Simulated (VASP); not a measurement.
# LaCr2Si2C with PBEsol + U: from relaxation to properties, part 8 of 12

What structure does LaCr2Si2C take at this level, and what are its properties? The start is a computed cell from the Materials Project.

VASP 6.6.1, plane waves and PAW; the level of theory is named at each step.

Still holding for the runs below: The magnetic order is the lowest of the few collinear ones that converged above; longer or canted patterns were not tried. The k-mesh is coarse for a metal. A U on the itinerant d states of such a compound is hard to justify; it moves the bands at the Fermi level and favours large moments.

So far, largest spin moment in the PAW sphere (μB): step 2 (magnetic order: ferromagnetic) 2.60; step 3 (magnetic order: antiferromagnetic within the cell) 2.78; step 4 (magnetic order: antiferromagnetic, q = (0, 0, 1/2)) 2.42; step 5 (magnetic order: antiferromagnetic, q = (1/2, 1/2, 1/2)) 2.70; step 8 (relaxing cell and atoms (PBEsol + U)) 2.72. The relaxed cell has a = 4.071, c = 5.566 Å (conventional setting).

## Step 10: Density, ELF and potential (PBEsol + U)

Level of this step: PBEsol, DFT+U (Cr d 4 eV), spin-polarised from a ferromagnetic start; plane waves and PAW (La, Cr_pv, Si, C) (VASP).

The relaxed cell gets a fresh self-consistent run, on a basis set for its own volume, to fix the density and to check the remaining stress.

Input file INCAR:

```
SYSTEM = LaCr2Si2C
PREC = Accurate
ENCUT = 520
EDIFF = 1E-06
NELM = 150
ISMEAR = 0
SIGMA = 0.05
LREAL = .FALSE.
ALGO = Normal
GGA = PS
NBANDS = 35
ISPIN = 2
MAGMOM = -0.01 2.6 2.6 -0.14 -0.14 -0.31
LDAU = .TRUE.
LDAUTYPE = 2
LDAUL = -1 2 -1 -1
LDAUU = 0 4 0 0
LDAUJ = 0 0 0 0
LDAUPRINT = 1
LASPH = .TRUE.
LMAXMIX = 6
AMIX = 0.2
BMIX = 1E-04
AMIX_MAG = 0.8
BMIX_MAG = 1E-04
LORBIT = 11
LWAVE = .FALSE.
LCHARG = .TRUE.
ISIF = 2
LELF = .TRUE.
LVHAR = .TRUE.
```

Input file POSCAR:

```
LaCr2Si2C
1.0
    4.0711014606      0.0000000000      0.0000000000
    0.0000000000      4.0711014606      0.0000000000
    0.0000000000      0.0000000000      5.5659539941
La Cr Si C
1 2 2 1
Direct
    0.0000000000      0.0000000000      0.0000000000
    0.0000000000      0.5000000000      0.5000000000
    0.5000000000      0.0000000000      0.5000000000
    0.5000000000      0.5000000000      0.7861062430
    0.5000000000      0.5000000000      0.2138937570
    0.0000000000      0.0000000000      0.5000000000
```

Input file KPOINTS:

```
Automatic mesh
0
Gamma
6 6 4
0 0 0
```

Potentials, in the order of the species: La, Cr_pv, Si and C (PBE family, release 64).

Command:

```console
$ mpirun -np 8 vasp_std
```

The program printed:

```text
[banner, memory and clock lines left out]
running    8 mpi-ranks, on    1 nodes
 distrk:  each k-point on    8 cores,    1 groups
 distr:  one band on    1 cores,    8 groups

 POSCAR found type information on POSCAR LaCrSiC
 POSCAR found :  4 types and       6 ions
 [... a notice as in an earlier step ...]

 [... a notice as in an earlier step ...]

 LDA part: xc-table for (Slater+PW92), standard interpolation
|                                                                             |
|           W    W    AA    RRRRR   N    N  II  N    N   GGGG   !!!           |
|           W    W   A  A   R    R  NN   N  II  NN   N  G    G  !!!           |
|           W    W  A    A  R    R  N N  N  II  N N  N  G       !!!           |
|           W WW W  AAAAAA  RRRRR   N  N N  II  N  N N  G  GGG   !            |
|           WW  WW  A    A  R   R   N   NN  II  N   NN  G    G                |
|           W    W  A    A  R    R  N    N  II  N    N   GGGG   !!!           |
|                                                                             |
|     The number of bands has been changed from the values supplied in        |
|     The orbitals not found in the WAVECAR file will be initialized with     |
|     random numbers, which is usually adequate. For correlated               |
|     calculations, however, you should redo the groundstate calculation.     |
|     I found NBANDS = 35. Now, NBANDS = 40.                                  |
|                                                                             |

 POSCAR, INCAR and KPOINTS ok, starting setup
 FFT: planning ... GRIDC
 FFT: planning ... GRID_SOFT
 FFT: planning ... GRID
 WAVECAR not read
 entering main loop
       N       E                     dE             d eps       ncg     rms          rms(c)
DAV:   1     0.436828095014E+03    0.43683E+03   -0.21309E+04  6088   0.158E+03
DAV:   2     0.801377074597E+01   -0.42881E+03   -0.38442E+03  4944   0.365E+02
DAV:   3    -0.469565561568E+02   -0.54970E+02   -0.50568E+02  5992   0.122E+02
DAV:   4    -0.507698339752E+02   -0.38133E+01   -0.37181E+01  8104   0.314E+01
DAV:   5    -0.509594809162E+02   -0.18965E+00   -0.18904E+00  7312   0.574E+00    0.333E+01
DAV:   6    -0.466345433188E+02    0.43249E+01   -0.78455E+01  7768   0.551E+01    0.237E+01
DAV:   7    -0.410805535663E+02    0.55540E+01   -0.37004E+01  7320   0.357E+01    0.102E+01
DAV:   8    -0.416417209349E+02   -0.56117E+00   -0.39771E+00  7648   0.935E+00    0.697E+00
DAV:   9    -0.420495081292E+02   -0.40779E+00   -0.99792E-01  7376   0.533E+00    0.420E+00
DAV:  10    -0.421096539106E+02   -0.60146E-01   -0.43556E-01  7848   0.322E+00    0.276E+00
DAV:  11    -0.421185566634E+02   -0.89028E-02   -0.11031E-01  6864   0.183E+00    0.145E+00
DAV:  12    -0.421339403650E+02   -0.15384E-01   -0.64145E-02  7608   0.153E+00    0.491E-01
DAV:  13    -0.421359228382E+02   -0.19825E-02   -0.10971E-02  7816   0.638E-01    0.392E-01
DAV:  14    -0.421366742381E+02   -0.75140E-03   -0.14531E-03  8144   0.160E-01    0.308E-01
DAV:  15    -0.421376327771E+02   -0.95854E-03   -0.19124E-03  7232   0.179E-01    0.164E-01
DAV:  16    -0.421380659172E+02   -0.43314E-03   -0.70420E-04  8072   0.105E-01    0.908E-02
DAV:  17    -0.421383073084E+02   -0.24139E-03   -0.29887E-04  7768   0.689E-02    0.453E-02
DAV:  18    -0.421383479225E+02   -0.40614E-04   -0.77977E-05  8368   0.373E-02    0.326E-02
DAV:  19    -0.421383833884E+02   -0.35466E-04   -0.12645E-04  7136   0.538E-02    0.145E-02
DAV:  20    -0.421383864611E+02   -0.30728E-05   -0.17468E-05  7688   0.182E-02    0.985E-03
DAV:  21    -0.421383879021E+02   -0.14410E-05   -0.37284E-06  5736   0.799E-03    0.540E-03
DAV:  22    -0.421383883843E+02   -0.48219E-06   -0.15866E-06  5680   0.670E-03
   1 F= -.42138388E+02 E0= -.42137245E+02  d E =-.228768E-02  mag=     4.6564
```

Wall time 56 s (8 MPI ranks of AMD EPYC 7R43, shared host); peak memory 1.2 GiB; 7.3 min of CPU time.

From OUTCAR (step 10):

```text
   k-points           NKPTS =     30   k-points in BZ     NKDIM =     30   number of bands    NBANDS=     40

   NELECT =      47.0000    total number of electrons

atom =   2  type =  2  l = 2

 onsite density matrix

spin component  1

  0.4330 -0.0000  0.0000 -0.0000 -0.0000
 -0.0000  0.7946 -0.0000 -0.0000  0.0000
  0.0000 -0.0000  0.7440 -0.0000 -0.0990
 -0.0000 -0.0000 -0.0000  0.7809 -0.0000
 -0.0000  0.0000 -0.0990 -0.0000  0.7009

spin component  2

  0.1499  0.0000 -0.0000  0.0000 -0.0000
  0.0000  0.0801  0.0000  0.0000 -0.0000
 -0.0000  0.0000  0.1251  0.0000  0.1155
  0.0000  0.0000  0.0000  0.1567  0.0000
 -0.0000 -0.0000  0.1155  0.0000  0.2458

 occupancies and eigenvectors

  o =  0.0552  v =  0.0000  0.0000  0.0000  0.0000  0.0000  0.0000  0.0000  0.8553  0.0000 -0.5181      0.0000  0.0000  0.0000  0.0000  0.0000  0.0000  0.0000  0.0000  0.0000  0.0000
  o =  0.0801  v =  0.0000  0.0000  0.0000  0.0000  0.0000  0.0000 -1.0000  0.0000  0.0000 -0.0000      0.0000  0.0000  0.0000  0.0000  0.0000  0.0000  0.0000  0.0000  0.0000  0.0000
  o =  0.1499  v =  0.0000  0.0000  0.0000  0.0000  0.0000  1.0000  0.0000  0.0000  0.0000  0.0000      0.0000  0.0000  0.0000  0.0000  0.0000  0.0000  0.0000  0.0000  0.0000  0.0000
  o =  0.1567  v =  0.0000  0.0000  0.0000  0.0000  0.0000  0.0000 -0.0000  0.0000 -1.0000 -0.0000      0.0000  0.0000  0.0000  0.0000  0.0000  0.0000  0.0000  0.0000  0.0000  0.0000
  o =  0.3158  v =  0.0000  0.0000  0.0000  0.0000  0.0000  0.0000  0.0000 -0.5181  0.0000 -0.8553      0.0000  0.0000  0.0000  0.0000  0.0000  0.0000  0.0000  0.0000  0.0000  0.0000
  o =  0.4330  v =  1.0000  0.0000  0.0000  0.0000  0.0000  0.0000  0.0000  0.0000  0.0000  0.0000      0.0000  0.0000  0.0000  0.0000  0.0000  0.0000  0.0000  0.0000  0.0000  0.0000
  o =  0.6211  v =  0.0000 -0.0000  0.6274 -0.0000  0.7787  0.0000  0.0000  0.0000  0.0000  0.0000      0.0000  0.0000  0.0000  0.0000  0.0000  0.0000  0.0000  0.0000  0.0000  0.0000
  o =  0.7809  v =  0.0000 -0.0000  0.0000 -1.0000 -0.0000  0.0000  0.0000  0.0000  0.0000  0.0000      0.0000  0.0000  0.0000  0.0000  0.0000  0.0000  0.0000  0.0000  0.0000  0.0000
  o =  0.7946  v =  0.0000  1.0000  0.0000 -0.0000 -0.0000  0.0000  0.0000  0.0000  0.0000  0.0000      0.0000  0.0000  0.0000  0.0000  0.0000  0.0000  0.0000  0.0000  0.0000  0.0000
  o =  0.8237  v =  0.0000 -0.0000  0.7787  0.0000 -0.6274  0.0000  0.0000  0.0000  0.0000  0.0000      0.0000  0.0000  0.0000  0.0000  0.0000  0.0000  0.0000  0.0000  0.0000  0.0000

atom =   3  type =  2  l = 2

 onsite density matrix

spin component  1

  0.4330 -0.0000  0.0000  0.0000 -0.0000
 -0.0000  0.7809 -0.0000  0.0000  0.0000
  0.0000 -0.0000  0.7440 -0.0000  0.0990
  0.0000  0.0000 -0.0000  0.7946  0.0000
 -0.0000  0.0000  0.0990  0.0000  0.7009

spin component  2

  0.1499 -0.0000 -0.0000  0.0000  0.0000
 -0.0000  0.1567  0.0000 -0.0000 -0.0000
 -0.0000  0.0000  0.1251  0.0000 -0.1155
  0.0000 -0.0000  0.0000  0.0801 -0.0000
  0.0000 -0.0000 -0.1155 -0.0000  0.2458

 occupancies and eigenvectors

  o =  0.0552  v =  0.0000  0.0000  0.0000  0.0000  0.0000  0.0000  0.0000  0.8553 -0.0000  0.5181      0.0000  0.0000  0.0000  0.0000  0.0000  0.0000  0.0000  0.0000  0.0000  0.0000
  o =  0.0801  v =  0.0000  0.0000  0.0000  0.0000  0.0000  0.0000 -0.0000 -0.0000 -1.0000 -0.0000      0.0000  0.0000  0.0000  0.0000  0.0000  0.0000  0.0000  0.0000  0.0000  0.0000
  o =  0.1499  v =  0.0000  0.0000  0.0000  0.0000  0.0000  1.0000  0.0000  0.0000  0.0000  0.0000      0.0000  0.0000  0.0000  0.0000  0.0000  0.0000  0.0000  0.0000  0.0000  0.0000
  o =  0.1567  v =  0.0000  0.0000  0.0000  0.0000  0.0000  0.0000  1.0000 -0.0000 -0.0000  0.0000      0.0000  0.0000  0.0000  0.0000  0.0000  0.0000  0.0000  0.0000  0.0000  0.0000
  o =  0.3158  v =  0.0000  0.0000  0.0000  0.0000  0.0000  0.0000  0.0000  0.5181  0.0000 -0.8553      0.0000  0.0000  0.0000  0.0000  0.0000  0.0000  0.0000  0.0000  0.0000  0.0000
  o =  0.4330  v =  1.0000  0.0000  0.0000  0.0000  0.0000  0.0000  0.0000  0.0000  0.0000  0.0000      0.0000  0.0000  0.0000  0.0000  0.0000  0.0000  0.0000  0.0000  0.0000  0.0000
  o =  0.6211  v =  0.0000 -0.0000 -0.6274  0.0000  0.7787  0.0000  0.0000  0.0000  0.0000  0.0000      0.0000  0.0000  0.0000  0.0000  0.0000  0.0000  0.0000  0.0000  0.0000  0.0000
  o =  0.7809  v =  0.0000 -1.0000 -0.0000  0.0000 -0.0000  0.0000  0.0000  0.0000  0.0000  0.0000      0.0000  0.0000  0.0000  0.0000  0.0000  0.0000  0.0000  0.0000  0.0000  0.0000
  o =  0.7946  v =  0.0000  0.0000  0.0000  1.0000  0.0000  0.0000  0.0000  0.0000  0.0000  0.0000      0.0000  0.0000  0.0000  0.0000  0.0000  0.0000  0.0000  0.0000  0.0000  0.0000
  o =  0.8237  v =  0.0000 -0.0000  0.7787 -0.0000  0.6274  0.0000  0.0000  0.0000  0.0000  0.0000      0.0000  0.0000  0.0000  0.0000  0.0000  0.0000  0.0000  0.0000  0.0000  0.0000

 E-fermi :   9.4316

 spin component 1
 k-point     1 :       0.0000    0.0000    0.0000
  band No.  band energies     occupation
    ...
     21       6.8804      1.00000
     22       7.1516      1.00000
     23       7.1516      1.00000
     24       7.7910      1.00000
     25       8.9968      1.00000
     26       9.6757      0.00000
     27       9.7239      0.00000
     28       9.7239      0.00000
     29       9.8144      0.00000
     30      11.5897      0.00000
    ...

 k-point     2 :       0.1667    0.0000    0.0000
  band No.  band energies     occupation
    ...
     22       7.0311      1.00000
     23       7.1749      1.00000
     24       7.3558      1.00000
     25       9.2313      1.00000
     26       9.3916      0.87107
     27       9.5054      0.01847
     28      10.0503      0.00000
     29      10.1241      0.00000
     30      10.5533      0.00000
     31      11.6374      0.00000
    ...

  Total        0.0064911      0.0064911     -0.0169936      0.0000000      0.0000000      0.0000000
  in kB        0.1127373      0.1127373     -0.2951433      0.0000000      0.0000000      0.0000000
  external PRESSURE =      -0.0232229 kB  Pullay stress =       0.0000000 kB

 POSITION                                       TOTAL-FORCE (eV/Angst)
 -----------------------------------------------------------------------------------
      0.00000      0.00000      0.00000         0.000000      0.000000      0.000000
      0.00000      2.03555      2.78298         0.000000      0.000000      0.000000
      2.03555      0.00000      2.78298         0.000000      0.000000      0.000000
      2.03555      2.03555      4.37543         0.000000      0.000000      0.008105
      2.03555      2.03555      1.19052         0.000000     -0.000000     -0.008105
      0.00000      0.00000      2.78298         0.000000      0.000000      0.000000
 -----------------------------------------------------------------------------------
    total drift:                                0.000000     -0.000000      0.000000

  FREE ENERGIE OF THE ION-ELECTRON SYSTEM (eV)
  ---------------------------------------------------
  free  energy   TOTEN  =       -42.1383883843 eV

  energy  without entropy=      -42.1361007029  energy(sigma->0) =      -42.13724454

[... 9 parts as in an earlier step ...]

[... 13 further parts left out ...]
```

With spin, VASP writes an ELF for each channel.

This step gave:

```
SCF cycles : 22
bands      : 40
pressure   : -0.002322 GPa
```

Valence electrons inside each PAW sphere by angular momentum. Sphere charges, by row:

| atom | s (e) | p (e) | d (e) | f (e) | tot (e) |
| --- | --- | --- | --- | --- | --- |
| La1 | 2.031 | 5.633 | 0.835 | 0.162 | 8.661 |
| Cr2 | 0.316 | 6.357 | 4.179 | 0 | 10.85 |
| Cr3 | 0.316 | 6.357 | 4.179 | 0 | 10.85 |
| Si4 | 0.767 | 0.913 | 0 | 0 | 1.681 |
| Si5 | 0.767 | 0.913 | 0 | 0 | 1.681 |
| C6 | 0.888 | 1.448 | 0 | 0 | 2.336 |

Spin density in the ac plane at fractional y = 0.000, with atoms of La and Cr and C within 0.2 Å of it.

Ten even steps from '_' (-0.3 e/Å³) to '@' (3.2 e/Å³), each cell a mean:
```
____________________________
____________________________
____________________________
____________________________
____________________________
__________..........________
________....::::....________
________..::==++--::..______
________..--##@@++::..______
________..--%%@@++::..______
________..::++**==::..______
________....::::::....______
__________..........________
____________________________
____________________________
____________________________
____________________________
____________________________
____________________________
```
Columns run along a (4.1 Å), rows up along c (5.6 Å). Atoms in or near the plane, at fractional coordinates: La at (0.00, 0.00), Cr at (0.50, 0.50), C at (0.00, 0.50).

Valence density in the ac plane at fractional y = 0.000, with atoms of La and Cr and C within 0.2 Å of it. It is the smooth field of the valence electrons, not physical close to the nuclei.

Ten steps, logarithmic in the rise over the least value, from '0' (0 e/Å³) to '9' (12 e/Å³), each cell a mean:
```
45542000013555
55541000002455
54321000001245
33210000000123
11100011100011
22111122111112
33222355432233
54333688753345
55434799973455
55435799974455
55434689863345
43322466532234
22111223211122
11100111100011
22110000000122
44320000001234
55431000002355
45542000013455
04542000013554
```
Columns run along a (4.1 Å), rows up along c (5.6 Å). Atoms in or near the plane, at fractional coordinates: La at (0.00, 0.00), Cr at (0.50, 0.50), C at (0.00, 0.50).

Electrostatic potential energy in the ac plane at fractional y = 0.000, with atoms of La and Cr and C within 0.2 Å of it. With pseudopotentials it is smooth inside the atoms' cores, unlike the true potential.

Values in eV, 19 rows by 14 columns, each cell a mean:
```
-100  -96  -60  -27   -7   -2    1    2    1   -3  -12  -34  -78  -98
 -84  -73  -40  -17   -5   -1    2    2    1   -1   -9  -22  -54  -78
 -38  -31  -16   -8   -2    1    2    2    2    0   -4  -10  -22  -33
 -13  -11   -6   -3    0    1    2    2    2    1   -1   -4   -8  -12
  -3   -2   -1    0    1    1    1    1    1    1    1    0   -1   -3
  -1    0    1    1    0   -1   -4   -5   -3   -1    1    1    0   -1
  -8   -5   -1    0   -3  -12  -23  -25  -19   -9   -1    0   -2   -6
 -37  -26   -6   -3  -12  -29  -43  -47  -39  -25   -6   -3  -12  -30
 -27  -43  -16   -5  -21  -41  -57  -61  -52  -36  -12   -6  -29  -40
 -17  -42  -18   -6  -22  -43  -60  -63  -55  -38  -13   -6  -32  -36
 -42  -35   -9   -4  -16  -33  -49  -52  -44  -29   -8   -4  -18  -38
 -14   -8   -2   -1   -5  -17  -29  -32  -25  -14   -2   -1   -4  -10
  -2   -1    1    1   -1   -4   -9  -10   -7   -3    0    1    0   -1
  -2   -1    0    1    1    0    0    0    0    0    1    0   -1   -1
  -8   -7   -4   -1    1    1    2    2    2    1    0   -2   -5   -7
 -29  -24  -13   -6   -1    1    2    2    2    0   -3   -8  -17  -26
 -68  -57  -30  -13   -4    0    2    2    1   -1   -7  -16  -41  -61
-100  -93  -56  -24   -7   -1    1    2    1   -2  -12  -31  -73  -96
-100 -100  -68  -30   -8   -2    1    2    0   -3  -14  -39  -85 -100
```
Columns run along a (4.1 Å; values clipped at the 3rd and 97th percentile), rows up along c (5.6 Å). Atoms in or near the plane, at fractional coordinates: La at (0.00, 0.00), Cr at (0.50, 0.50), C at (0.00, 0.50).

In this run the pressure is 0.00 GPa, small enough to go on.

(Part 8 of 12 ends here.)

[Lines on the potential files, build, host, timing and source positions are cut from VASP's logs without a mark.]

[Logs are printed without paths, hosts, clocks, repeated set-up lines and the standing remarks that a program may print on its own settings, such as how far it seeks lower states.]

[Hosts, paths, dates, database ids (printed as entryN), source tags and the programs' standing remarks are cut or masked in the printed files.]

[A measured line is paired with the nearest computed mode of its activity, which favours agreement.]

[In band tables of VASP the shares of atoms and orbitals are scaled to a sum of 1 inside the atoms' spheres.]
